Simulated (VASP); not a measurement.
Calculation: PBE GGA, VASP's PBE PAW potentials (set 64) (plane waves; VASP).

A VASP calculation is set up with these files.

**KPOINTS**
```
Automatic
0
G
 10 10 1
```

INCAR:
```
SYSTEM=Nb(110) slab
PREC=Normal; ENCUT=400; LREAL=.FALSE.
LASPH=.TRUE.
EDIFF=1E-6; NELM=100; NELMIN=4
ALGO=Normal; LMAXMIX=4
ISMEAR=1; SIGMA=0.1
GGA=PE
LWAVE=.FALSE.; LCHARG=.FALSE.; LORBIT=11
LVHAR=.TRUE.
DIPOL=0.5 0.5 0.5
LDIPOL=.TRUE.; IDIPOL=3
```

POSCAR:
```
Nb(110) slab
1
    2.8653409868     0.0000000000     0.0000000000
   -0.9551136623     2.7014695149     0.0000000000
    0.0000000000     0.0000000000    29.0763846501
Nb
6
Direct
  0.7500000000   0.2500000000   0.3028248940
  0.2500000000   0.7500000000   0.3790650376
  0.7500000000   0.2500000000   0.4599837374
  0.2500000000   0.7500000000   0.5400162626
  0.7500000000   0.2500000000   0.6209349624
  0.2500000000   0.7500000000   0.6971751060
```

POTCAR, in this order: Nb_sv (PBE.64 set). Program: vasp_std. Read from the step before: WAVECAR.

**Question.** What does the run give for the energy per atom (σ→0), band gap (on the k-mesh)?

**Answer.** 
* **energy per atom (σ→0)**: -9.875 eV/atom
* **band gap (on the k-mesh)**: none (metal, semimetal or under 0.01 eV)

File OSZICAR:
```
       N       E                     dE             d eps       ncg     rms          rms(c)
DAV:   1    -0.592488018760E+02   -0.59249E+02   -0.27879E-04  4490   0.114E-01    0.341E-02
DAV:   2    -0.592490252701E+02   -0.22339E-03   -0.22117E-03  4322   0.305E-01    0.773E-02
DAV:   3    -0.592488627480E+02    0.16252E-03   -0.13636E-03  4256   0.236E-01    0.516E-02
DAV:   4    -0.592487420352E+02    0.12071E-03   -0.32297E-04  4142   0.110E-01    0.464E-03
DAV:   5    -0.592487442552E+02   -0.22200E-05   -0.23013E-05  3282   0.173E-02    0.168E-03
DAV:   6    -0.592487444376E+02   -0.18242E-06   -0.10473E-06  2316   0.557E-03
   1 F= -.59248744E+02 E0= -.59248837E+02  d E =0.276667E-03
```

The cell is a thin slab with vacuum, built from Nb (bcc): (110) face.
